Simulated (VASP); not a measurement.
Calculation: LDA (Ceperley-Alder, Perdew-Zunger), VASP's LDA PAW potentials (set 64) (plane waves; VASP).

VASP ran on this input.

### KPOINTS_OPT
```
k-points along high-symmetry lines
15
Line-mode
Reciprocal
  0.000000   0.000000   0.000000 ! GAMMA
  0.500000   0.500000   0.000000 ! S

  0.000000   0.000000   0.000000 ! GAMMA
  0.000000   0.000000   0.500000 ! Z

  0.000000   0.000000   0.000000 ! GAMMA
  0.500000   0.000000   0.000000 ! X

  0.000000   0.000000   0.000000 ! GAMMA
  0.000000   0.500000   0.000000 ! Y

  0.000000   0.000000   0.000000 ! GAMMA
  0.500000   0.000000   0.500000 ! U

  0.000000   0.000000   0.000000 ! GAMMA
  0.000000   0.500000   0.500000 ! T

  0.500000   0.500000   0.000000 ! S
  0.500000   0.500000   0.500000 ! R

  0.000000   0.000000   0.500000 ! Z
  0.500000   0.500000   0.500000 ! R
```

KPOINTS:
```
Automatic mesh
0
Gamma
5 7 7
0 0 0
```

### INCAR
```
! general
SYSTEM =BAs
PREC   =Accurate
ENCUT  =520
LREAL  =.FALSE.
LASPH  =.TRUE.

! electronic loop
EDIFF  =1E-6
NELM   =100
ALGO   =Normal
LMAXMIX=4

! smearing
ISMEAR =0
SIGMA  =0.05

! ions
ISIF   =2

! output
LWAVE  =.TRUE.
LCHARG =.FALSE.
LORBIT =11
```

File POSCAR:
```
BAs
1.0
  4.6430343161   0.0000000000   0.0000000000
  0.0000000000   3.2883902034   0.0000000000
  0.0000000000   0.0000000000   3.3784853404
B As
2 2
Direct
  0.0014515876   0.0000000000   1.0000000000
  0.5014515876   0.5000000000   0.5000000000
  0.2485484124   0.0000000000   0.5000000000
  0.7485484124   0.5000000000   0.0000000000
```

POTCAR, in this order: B As (LDA.64 set). Program: vasp_std.

Output

**OSZICAR**
```
       N       E                     dE             d eps       ncg     rms          rms(c)
DAV:   1     0.458522642635E+02    0.45852E+02   -0.71049E+03  1152   0.119E+03
DAV:   2    -0.240728090678E+02   -0.69925E+02   -0.64425E+02  1600   0.176E+02
DAV:   3    -0.274507650364E+02   -0.33780E+01   -0.33372E+01  1480   0.412E+01
DAV:   4    -0.274887760001E+02   -0.38011E-01   -0.37924E-01  1456   0.431E+00
DAV:   5    -0.274895020020E+02   -0.72600E-03   -0.72516E-03  1476   0.471E-01    0.770E+00
DAV:   6    -0.260132545204E+02    0.14762E+01   -0.28604E+00  1380   0.104E+01    0.369E+00
DAV:   7    -0.258251980755E+02    0.18806E+00   -0.46840E-01  1604   0.430E+00    0.125E+00
DAV:   8    -0.257969930744E+02    0.28205E-01   -0.42930E-02  1408   0.145E+00    0.195E-01
DAV:   9    -0.257968195493E+02    0.17353E-03   -0.19192E-03  1444   0.337E-01    0.745E-02
DAV:  10    -0.257968287182E+02   -0.91689E-05   -0.36041E-04  1424   0.110E-01    0.303E-02
DAV:  11    -0.257968224773E+02    0.62409E-05   -0.33572E-05  1468   0.446E-02    0.173E-02
DAV:  12    -0.257968221839E+02    0.29339E-06   -0.30625E-06  1360   0.109E-02
   1 F= -.25796822E+02 E0= -.25796822E+02  d E =-.146099E-12
       N       E                     dE             ncg
       N       E                     dE             ncg
       N       E                     dE             ncg
```

**OUTCAR**
```
------------------------ aborting loop because EDIFF is reached ----------------------------------------
  FORCE on cell =-STRESS in cart. coord.  units (eV):
  Direction    XX          YY          ZZ          XY          YZ          ZX
  --------------------------------------------------------------------------------------
  Total        2.3408769      2.7983907     -0.0240452      0.0000000      0.0000000      0.0000000
  in kB       72.7079465     86.9183860     -0.7468457      0.0000000      0.0000000      0.0000000
  external PRESSURE =      52.9598289 kB  Pullay stress =       0.0000000 kB
  volume of cell :       51.58
      direct lattice vectors                 reciprocal lattice vectors
     4.643034316  0.000000000  0.000000000     0.215376397  0.000000000  0.000000000
     0.000000000  3.288390203  0.000000000     0.000000000  0.304100164  0.000000000
     0.000000000  0.000000000  3.378485340     0.000000000  0.000000000  0.295990629
  FREE ENERGIE OF THE ION-ELECTRON SYSTEM (eV)
  ---------------------------------------------------
  free  energy   TOTEN  =       -25.7968221839 eV

  energy  without entropy=      -25.7968221839  energy(sigma->0) =      -25.79682218

 total charge

# of ion       s       p       d       tot
------------------------------------------
    1        0.659   1.243   0.000   1.902
    2        0.659   1.243   0.000   1.902
    3        1.178   1.720   0.098   2.995
    4        1.178   1.720   0.098   2.995
--------------------------------------------------
tot          3.673   5.927   0.195   9.795
```
(Selected blocks of OUTCAR.)

The compound is BAs in the zinc blende structure. This cell is a film held at an in-plane strain of -2 % and -2 %.
